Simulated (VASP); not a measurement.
A run of VASP 6.6.1 is set up as follows.

File INCAR:

```
ALGO     = Normal         # electronic algorithm
EDIFF    = 1E-7           # SCF threshold, eV
ENCUT    = 520            # plane-wave cutoff, eV
GGA      = RE             # functional
ISIF     = 2              # what is computed and relaxed
ISMEAR   = -1             # smearing method
LASPH    = True           # aspherical terms in the spheres
LCHARG   = True           # write CHGCAR
LELF     = True           # ELF
LREAL    = False          # projectors in reciprocal space
LVHAR    = True         
LWAVE    = False          # write WAVECAR
NBANDS   = 8              # bands
NELM     = 100            # most SCF steps
PREC     = Accurate       # precision mode
SIGMA    = 0.1            # smearing width, eV
```

File KPOINTS:

```
k-points
0
Gamma
  13 13 13
```

POSCAR

```
Li
1.0
    2.8483351534      0.0000000000      0.0000000000
    0.0000000000      2.8483351534      0.0000000000
    0.0000000000      0.0000000000      2.8483351534
Li
1
Direct
    0.0000000000      0.0000000000      0.0000000000
```

Potentials or basis: VASP PAW PBE potentials, release 64 (Li_sv).

Command:

```console
$ cat potpaw_PBE.64/Li_sv/POTCAR > POTCAR
$ mpirun -np 1 vasp_std > vasp.out
```

(1) What does it give for the band gap on the k mesh?

Results:

(1) none (metal or under the smearing width).

Cost: the revPBE single point behind this took 4 s on one MPI rank of Intel Xeon 6975P-C (Granite Rapids). The host was shared with other jobs.
